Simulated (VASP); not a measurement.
# ThAu3 (Cm) in VASP: notebook

Runs on ThAu3. Level: PBE. Tasks: single point.

Program: VASP 6.6.1. These are calculated values, not measurements. Logs are shortened: lines on timing, memory, paths and dates and some standing lists are left out, and cuts for length are marked.

## Step 1: The cell of the first run

The structure is monoclinic, space group Cm (No. 8). Conventional cell: a = 8.374 Å, b = 8.351 Å, c = 5.913 Å, α = 90.00°, β = 90.22°, γ = 90.00°. Within 3.9 Å of Th (site symmetry m) lie 12 Au at 2.94 to 3.63 Å and 1 Th at 3.45 Å. Th (site symmetry m) has 12 Au at 3.27 Å and 1 Th at 3.45 Å within 4.3 Å. Au (site symmetry 1) has 5 Au at 2.78 to 3.42 Å and 4 Th at 2.94 to 3.30 Å within 3.7 Å. Au (site symmetry 1) has 5 Au at 2.78 to 3.42 Å and 4 Th at 2.94 to 3.63 Å within 3.7 Å. Within 3.7 Å of Au (site symmetry 1) lie 5 Au at 2.78 to 3.42 Å and 4 Th at 3.27 to 3.63 Å.

## Step 2: Single point, PBE

File INCAR:

```
SYSTEM = ThAu3
ALGO = Normal
EDIFF = 1E-6
ENCUT = 400
GGA = PE
GGA_COMPAT = .FALSE.
ISIF = 2
ISMEAR = 0
LASPH = .TRUE.
LCHARG = .FALSE.
LMAXMIX = 6
LREAL = .FALSE.
LWAVE = .FALSE.
NBANDS = 55
NELM = 200
PREC = Accurate
SIGMA = 0.15
```

File KPOINTS:

```
k-points
0
G
  6 6 6
  0 0 0
```

File POSCAR:

```
ThAu3
1.0
   -2.4106854606     -4.1754296989      3.4231085347
    4.8213709213      0.0000000000      3.4231085347
   -2.4106854607      4.1754296989      3.4231085347
Th Au
2 6
Direct
    0.9677339352      0.0645321296     -0.0322660648
    0.3333333333      0.3333333333      0.3333333333
    0.8333333333      0.1666666667      0.5000000000
    0.1666666667      0.5000000000      0.8333333333
    0.5000000000      0.8333333333      0.1666666667
    0.8333333333      0.5000000000      0.1666666667
    0.1666666667      0.8333333333      0.5000000000
    0.5000000000      0.1666666667      0.8333333333
```

Potentials or basis: VASP PAW PBE potentials, release 64 (Th, Au).

Command:

```console
$ cat potpaw_PBE.64/Th/POTCAR potpaw_PBE.64/Au/POTCAR > POTCAR
$ mpirun -np 1 vasp_std > vasp.out
```

OUTCAR:

```text
SYSTEM = ThAu3
   EDIFF = 1E-6
   ENCUT = 400
   GGA = PE
   ISIF = 2
   ISMEAR = 0
   LASPH = .TRUE.
   LREAL = .FALSE.
   NELM = 200
   PREC = Accurate

 ion  position               nearest neighbor table
   1  0.968  0.065  0.968-   8 2.94   3 2.94   6 2.94   4 2.94   8 3.30   3 3.30   7 3.30   5 3.30
                             2 3.45   4 3.63   6 3.63   5 3.63   7 3.63
   2  0.333  0.333  0.333-   5 3.27   6 3.27   3 3.27   7 3.27   3 3.27   8 3.27   6 3.27   4 3.27
                             4 3.27   7 3.27   5 3.27   8 3.27   1 3.45
   3  0.833  0.167  0.500-   8 2.78   6 2.78   7 2.78   1 2.94   2 3.27   2 3.27   1 3.30   5 3.42
                             4 3.42
   4  0.167  0.500  0.833-   8 2.78   7 2.78   6 2.78   1 2.94   2 3.27   2 3.27   3 3.42   5 3.42
                             1 3.63
   5  0.500  0.833  0.167-   6 2.78   7 2.78   8 2.78   2 3.27   2 3.27   1 3.30   3 3.42   4 3.42
                             1 3.63
   6  0.833  0.500  0.167-   5 2.78   3 2.78   4 2.78   1 2.94   2 3.27   2 3.27   8 3.42   7 3.42
                             1 3.63
   7  0.167  0.833  0.500-   5 2.78   4 2.78   3 2.78   2 3.27   2 3.27   1 3.30   8 3.42   6 3.42
                             1 3.63
   8  0.500  0.167  0.833-   4 2.78   3 2.78   5 2.78   1 2.94   2 3.27   2 3.27   1 3.30   6 3.42
                             7 3.42

  LATTYP: Found a trigonal (rhomboedric) cell.
 ALAT       =     5.9129763741
 COS(alpha) =     0.0027132247

  Lattice vectors:

 A1 = (  -2.4106854606,  -4.1754296989,   3.4231085347)
 A2 = (   4.8213709213,   0.0000000000,   3.4231085347)
 A3 = (  -2.4106854607,   4.1754296989,   3.4231085347)

Analysis of symmetry for initial positions (statically):
=====================================================================
 Subroutine PRICEL returns:
 Original cell was already a primitive cell.

 Routine SETGRP: Setting up the symmetry group for a
 trigonal (rhombohedral) supercell.

 Subroutine GETGRP returns: Found  2 space group operations
 (whereof  2 operations were pure point group operations)
 out of a pool of 12 trial point group operations.

The static configuration has the point symmetry C_1h.

Analysis of symmetry for dynamics (positions and initial velocities):
=====================================================================
 Subroutine PRICEL returns:
 Original cell was already a primitive cell.

 Routine SETGRP: Setting up the symmetry group for a
 trigonal (rhombohedral) supercell.

 Subroutine GETGRP returns: Found  2 space group operations
[... 121 lines left out ...]
   ISIF   =      2    stress and relaxation
   ISYM   =      2    0-nonsym 1-usesym 2-fastsym
   POTIM  = 0.5000    time-step for ionic-motion
   TEBEG  =    0.0;   TEEND  =   0.0 temperature during run
   PSTRESS=    0.0 pullay stress
   NELECT =      90.0000    total number of electrons
   NUPDOWN=      -1.0000    fix difference up-down
   EMIN   =  10.00;   EMAX   =-10.00  energy-range for DOS
   EFERMI =   0.00;   METHOD = LEGACY
   ISMEAR =     0;   SIGMA  =   0.15  broadening in eV -4-tet -1-fermi 0-gaus
   EFERMI_NEDOS =   21; number of points for ismear=-14 and -15
   IALGO  =     38    algorithm
   IMIX   =      4    mixing-type and parameters
     AMIX     =   0.40;   BMIX     =  1.00
     AMIX_MAG =   1.60;   BMIX_MAG =  1.00
  volume/ion in A,a.u.               =      25.84       174.39
  Fermi-wavevector in a.u.,A,eV,Ry     =   1.240750  2.344678 20.945649  1.539462
  Thomas-Fermi vector in A             =   2.375178
   LORBIT       =      0    0 simple, 1 ext, 2 COOP (PROOUT), +10 PAW based schemes
   GGA     = PE    functional components
   LHFCALC =     F    Hartree Fock is set to
   AEXX    =    0.0000 exact exchange contribution
   IVDW    =     0    specifies the selected vdW correction
   LEPSILON=     F    determine dielectric tensor
   LRPA    =     F    only Hartree local field effects (RPA)
 non-spin polarized calculation
 Gauss-broadening in eV      SIGMA  =   0.15
  energy-cutoff  :      400.00
  volume of cell :      206.73
 maximum number of plane-waves:      3828
 NGX is ok and might be reduce to    40
   NGX = 19   NGY = 19   NGZ = 19

 number of electron      90.0000004 magnetization

 Free energy of the ion-electron system (eV)
  ---------------------------------------------------
  ext. energy  EPLUGINS =         0.00000000
  ---------------------------------------------------
  free energy    TOTEN  =       -37.33594900 eV

  energy without entropy =      -37.27042740  energy(sigma->0) =      -37.30318820

 E-fermi :   6.3925     XC(G=0): -10.5995

 val. band max:        6.3829489272   @ k =   0.1667   0.1667   0.1667
 cond. band min:       6.3956181576   @ k =  -0.3333   0.3333   0.3333
 fundamental gap:      0.0126692304
 Fermi energy:         6.3924616978

 k-point     1 :       0.0000    0.0000    0.0000
  band No.  band energies     occupation
      1     -33.8366      2.00000
      2     -33.7103      2.00000
      3     -12.1615      2.00000
      4     -11.7301      2.00000
      5     -11.6818      2.00000
      6     -11.6508      2.00000
[... 1381 lines left out ...]
     54       8.2352      0.00000
     55       8.3238      0.00000

 [... further k-points ...]

------------------------ aborting loop because EDIFF is reached ----------------------------------------

  FORCE on cell =-STRESS in cart. coord.  units (eV):
  Direction    XX          YY          ZZ          XY          YZ          ZX
  --------------------------------------------------------------------------------------
  -------------------------------------------------------------------------------------
  Total       -1.5435616     -1.5309748     -2.1575294      0.0000000      0.0000000     -0.7901359
  in kB      -11.9624712    -11.8649245    -16.7206694      0.0000000      0.0000000     -6.1234863
  external PRESSURE =     -13.5160217 kB  Pullay stress =       0.0000000 kB

 VOLUME and BASIS-vectors are now :
 -----------------------------------------------------------------------------
  energy-cutoff  :      400.00
  volume of cell :      206.73
      direct lattice vectors                 reciprocal lattice vectors
    -2.410685461 -4.175429699  3.423108535    -0.069136629 -0.119748154  0.097377378
     4.821370921  0.000000000  3.423108535     0.138273258  0.000000000  0.097377378
    -2.410685461  4.175429699  3.423108535    -0.069136629  0.119748154  0.097377378

 POSITION                                       TOTAL-FORCE (eV/Angst)
 -----------------------------------------------------------------------------------
     -4.35467      0.00000      6.84622        -1.727451     -0.000000     -1.056010
      0.00000      0.00000      3.42311        -0.125214     -0.000000      1.033543
     -2.41069     -1.39181      5.13466         0.345373     -0.185052     -0.341211
     -0.00000      2.78362      5.13466         0.469491     -0.300005      0.440289
      2.41069     -1.39181      5.13466         0.111468      0.012084     -0.087844
      0.00000     -2.78362      5.13466         0.469491      0.300005      0.440289
      2.41069      1.39181      5.13466         0.111468     -0.012084     -0.087844
     -2.41069      1.39181      5.13466         0.345373      0.185052     -0.341211
 -----------------------------------------------------------------------------------
    total drift:                               -0.000189     -0.000000     -0.000047

  FREE ENERGIE OF THE ION-ELECTRON SYSTEM (eV)
  ---------------------------------------------------
  free  energy   TOTEN  =       -37.3359490026 eV

  energy  without entropy=      -37.2704273967  energy(sigma->0) =      -37.30318820
```

OSZICAR:

```text
N       E                     dE             d eps       ncg     rms          rms(c)
DAV:   1     0.669110052187E+03    0.66911E+03   -0.35306E+04  7480   0.126E+03
DAV:   2     0.588970775209E+02   -0.61021E+03   -0.58416E+03  8271   0.306E+02
DAV:   3    -0.361233287915E+02   -0.95020E+02   -0.93092E+02 11530   0.942E+01
DAV:   4    -0.412180143174E+02   -0.50947E+01   -0.50409E+01 11616   0.237E+01
DAV:   5    -0.413630196534E+02   -0.14501E+00   -0.14477E+00 11083   0.378E+00    0.493E+01
DAV:   6    -0.378010329771E+02    0.35620E+01   -0.13070E+01  8496   0.164E+01    0.276E+01
DAV:   7    -0.373923756750E+02    0.40866E+00   -0.39729E+00 12608   0.793E+00    0.118E+01
DAV:   8    -0.373598395181E+02    0.32536E-01   -0.59843E-01  9545   0.315E+00    0.482E+00
DAV:   9    -0.373385528394E+02    0.21287E-01   -0.15127E-01  9552   0.148E+00    0.277E+00
DAV:  10    -0.373357986349E+02    0.27542E-02   -0.13973E-02 10736   0.480E-01    0.461E-01
DAV:  11    -0.373359503069E+02   -0.15167E-03   -0.17454E-03 10568   0.141E-01    0.145E-01
DAV:  12    -0.373359253863E+02    0.24921E-04   -0.40694E-04 10616   0.891E-02    0.685E-02
DAV:  13    -0.373359434562E+02   -0.18070E-04   -0.52149E-05 11296   0.253E-02    0.468E-02
DAV:  14    -0.373359453375E+02   -0.18813E-05   -0.32706E-06  7872   0.755E-03    0.131E-02
DAV:  15    -0.373359488169E+02   -0.34794E-05   -0.83837E-06  8640   0.959E-03    0.432E-03
DAV:  16    -0.373359490026E+02   -0.18568E-06   -0.11908E-06  5976   0.491E-03
   1 F= -.37335949E+02 E0= -.37303188E+02  d E =-.655216E-01
```

Run time: 17 min. Hardware: 1 thread of Intel Xeon 8259CL, shared host; peak memory 0.52 GiB.

What came out:

```yaml
Free_energy: -37.3359 eV
Pressure: -1.4 GPa
Largest_force: 2.025 eV/Å
Band_gap_on_the_k_mesh: zero (bands 45 and 46 overlap by 0.64 eV)
```

Forces in eV/Å, atoms in the order of the input:
```
Th  -1.727  0.000 -1.056
Th  -0.125  0.000  1.034
Au   0.345 -0.185 -0.341
Au   0.469 -0.300  0.440
Au   0.111  0.012 -0.088
Au   0.469  0.300  0.440
Au   0.111 -0.012 -0.088
Au   0.345  0.185 -0.341
```

Stress tensor (GPa, compression positive):
```
-1.20  0.00 -0.61
 0.00 -1.19  0.00
-0.61  0.00 -1.67
```

Levels at points of the mesh, in eV from the Fermi level:
```
           k point  band 43  band 44  band 45  band 46  band 47  band 48
(0.00, 0.00, 0.00)    -1.88    -0.05     0.08     0.55     0.64     0.83
(0.50, 0.00, 0.00)    -0.95    -0.70    -0.37    -0.07     0.03     0.75
(0.00, 0.50, 0.00)    -0.93    -0.63    -0.63     0.08     0.23     0.57
(0.50, 0.50, 0.00)    -1.11    -0.55    -0.21     0.55     0.86     0.97
(0.50, 0.00, 0.50)    -1.01    -0.77    -0.25     0.27     0.61     0.95
(0.50, 0.50, 0.50)    -2.19    -2.05    -1.41    -0.29     1.03     1.07
```

Caveat: the cell differs from its parent crystal (atoms taken out, atom 1 moved 0.000 of the way to it and +0.467 Å across, host rigid); spin-orbit coupling is left out, which moves the levels of the heavy elements; forces of over 1 eV/Å act on the atoms, so gaps and moduli don't describe the material at rest.

## Step 3: Single point, PBE

File INCAR:

```
ALGO = Normal
EDIFF = 1E-6
ENCUT = 400
GGA = PE
GGA_COMPAT = F
ISIF = 2
ISMEAR = 0
LASPH = T
LCHARG = F
LMAXMIX = 6
LREAL = F
LWAVE = F
NBANDS = 55
NELM = 200
PREC = Accurate
SIGMA = 0.15
```

File KPOINTS:

```
Automatic mesh
0
Gamma
  6 6 6
  0.5 0.5 0.5
```

POSCAR: that of step 2 with these lines changed.

```diff
@@ -8,3 +8,3 @@
 Direct
-    0.9677339352      0.0645321296     -0.0322660648
+    0.9928289737     -0.1523579475     -0.0071710263
     0.3333333333      0.3333333333      0.3333333333
```

Potentials or basis: VASP PAW PBE potentials, release 64 (Th, Au).

Command:

```console
$ cat potpaw_PBE.64/Th/POTCAR potpaw_PBE.64/Au/POTCAR > POTCAR
$ mpirun -np 1 vasp_std > vasp.out
```

Run time: 17 min. Hardware: 1 thread of Intel Xeon 8259CL, shared host; peak memory 0.49 GiB.

The run converged. Its results:

```yaml
Free_energy: -35.6654 eV
Pressure: 3.7 GPa
Largest_force: 8.152 eV/Å
Band_gap_on_the_k_mesh: zero (bands 45 and 46 overlap by 0.53 eV)
```

Forces on the atoms (eV/Å):
```
Th   6.856  0.000  4.410
Th  -0.253  0.000  0.340
Au  -0.190 -0.014 -0.054
Au  -3.130 -2.558 -2.264
Au   0.019  0.336 -0.057
Au  -3.130  2.558 -2.264
Au   0.019 -0.336 -0.057
Au  -0.190  0.014 -0.054
```

Stress tensor (GPa, compression positive):
```
 6.57  0.00  5.10
 0.00  5.09  0.00
 5.10  0.00 -0.69
```

Levels at points of the mesh, in eV from the Fermi level:
```csv
k point,band 42,band 43,band 44,band 45,band 46,band 47,band 48,band 49
"(0.08, 0.08, 0.08)",-1.96,-1.57,-0.49,-0.08,0.11,0.81,0.88,1.20
```

Caveat: the stress differs along the axes, from -1 to 7 GPa; spin-orbit coupling is left out, which moves the levels of the heavy elements; forces of over 1 eV/Å act on the atoms, so gaps and moduli don't describe the material at rest.

The gap in the log of VASP goes by the Fermi energy; the results here count the filled bands.